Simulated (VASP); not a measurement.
VASP runs on MgB2 (AlB2 type) share one base input (PBE GGA, plane waves, VASP's PBE PAW potentials (set 64)) and change the settings named in each case.

KPOINTS:
```
Automatic mesh
0
Gamma
10 10 8
0 0 0
```

**POSCAR**
```
MgB2
1
    1.5033750000    -2.7403260000     0.0000000000
    1.5033750000     2.7403260000     0.0000000000
    0.0000000000     0.0000000000     3.5143660000
Mg B
1 2
Direct
  0.0000000000   0.0000000000   0.0000000000
  0.3333330000   0.6666670000   0.5000000000
  0.6968860000   0.3635520000   0.5000000000
```

**INCAR**
```
ALGO  =  Normal
EDIFF  =  1E-6
ENCUT  =  520
GGA  =  PE
ISIF  =  2
ISMEAR  =  1
LASPH  =  .TRUE.
LCHARG  =  .FALSE.
LREAL  =  .FALSE.
LWAVE  =  .FALSE.
NELM  =  100
PREC  =  Accurate
SIGMA  =  0.1
SYSTEM  =  MgB2
```

POTCAR, in this order: Mg B (PBE.64 set). Program: vasp_std.

```tsv
change	E(σ→0) (eV/atom)	pressure (GPa)
base run	-5.0796	0.05
ENCUT = 800, POTCAR Mg_sv B (PBE.64 set)	-5.0761	0.09
ENCUT = 800, POTCAR Mg B_h (PBE.64 set)	-5.0799	-0.21
POTCAR Mg B_s (PBE.64 set)	-5.0780	0.12
POTCAR Mg_pv B (PBE.64 set)	-5.0719	?
ENCUT = 800	-5.0808	0.08
```

Problem. What belongs in the gaps?

Solution. 
- POTCAR Mg_pv B (PBE.64 set), pressure (GPa): 0.30

Energies of different potentials or functionals have different zeros.

Left out are runs that ran out of time, are held back, or changed the cell or the kind of run, fixed moments of cells without a moment, rows past the twelfth, gaps on odd meshes, pressures of charged cells and columns that move by less than the noise.

The compound is MgB2 in the AlB2 type structure. The cell was not relaxed at this level, it is distorted from the ideal structure.
